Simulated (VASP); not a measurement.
The cell holds one WSe₂ (2H layered) bilayer, with vacuum along c. Ionisation potential and electron affinity count from the cell's own band edges, surface states included.

Given:

```yaml
crystal:
  lattice:
    - [3.25110, 0.00000, 0.00000]
    - [-1.62555, 2.81554, 0.00000]
    - [0.00000, 0.00000, 25.65805]
  atoms:
    - { symbol: W, position: [0.66667, 0.33333, 0.37452] }
    - { symbol: W, position: [0.33333, 0.66667, 0.62548] }
    - { symbol: Se, position: [0.33333, 0.66667, 0.43966] }
    - { symbol: Se, position: [0.33333, 0.66667, 0.30947] }
    - { symbol: Se, position: [0.66667, 0.33333, 0.69053] }
    - { symbol: Se, position: [0.66667, 0.33333, 0.56034] }
```

Method: LDA (Ceperley-Alder, Perdew-Zunger), VASP's LDA PAW potentials (set 64) (plane waves; VASP). Numerical set-up: 400 eV cut-off, 12×12×1 Γ-centred mesh, Gaussian smearing of 0.050 eV, potentials W_sv Se.

Question: Predict its energy to cut it from the bulk, per area, ionisation potential, electron affinity.

Answer: 
The energy to cut it from the bulk, per area is 13.2 meV/Å². The ionisation potential is 5.24 eV and the electron affinity is 3.93 eV.

The cell is a sheet with vacuum, built from WSe2 (2H layered).
